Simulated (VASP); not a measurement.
OSZICAR of a VASP run on Cd32Te31:

**OSZICAR**
```
       N       E                     dE             d eps       ncg     rms          rms(c)
DAV:   1    -0.149331072998E+03   -0.14933E+03   -0.67061E-06  1304   0.499E-03    0.399E-03
RMM:   2    -0.149331072970E+03    0.27510E-07   -0.83302E-07   853   0.193E-03    0.265E-03
RMM:   3    -0.149331072943E+03    0.27052E-07   -0.13807E-07   798   0.651E-04    0.179E-03
RMM:   4    -0.149331072912E+03    0.31076E-07   -0.33733E-08   402   0.399E-04
   1 F= -.14933107E+03 E0= -.14933107E+03  d E =-.142439E-11  mag=     1.0000
```

Which electronic solver shows in the log?

It is blocked Davidson (ALGO = Normal, or the opening steps of other solvers) and then RMM-DIIS (ALGO = Fast or VeryFast). The INCAR had ALGO = Fast.

How was spin treated?

Collinear spin (ISPIN = 2): the summary line carries one mag value, 1.00 μB in the cell.

Can the final energy be trusted as converged?

The run converged. It stopped with EDIFF = 1E-6, NELM = 100 (PBE GGA, plane waves, VASP's PBE PAW potentials (set 64)). It is a single-point run at fixed geometry, started from the wavefunctions of an earlier run, which is why the energy barely changes from the first step. The cell is charged, with a uniform compensating background.  The supercell is sampled at Γ alone, which is coarse: total energies, pressure and levels can be off, energies of defects by several tenths of an eV.

The cell is a supercell with a defect, built from CdTe (zinc blende): vac_Te, charge +1. The unpaired electron is spread over the whole cell (site moments of about 0.01 μB), not bound at the vacancy. The total moment is imposed (NUPDOWN), so this need not be the lowest spin state.
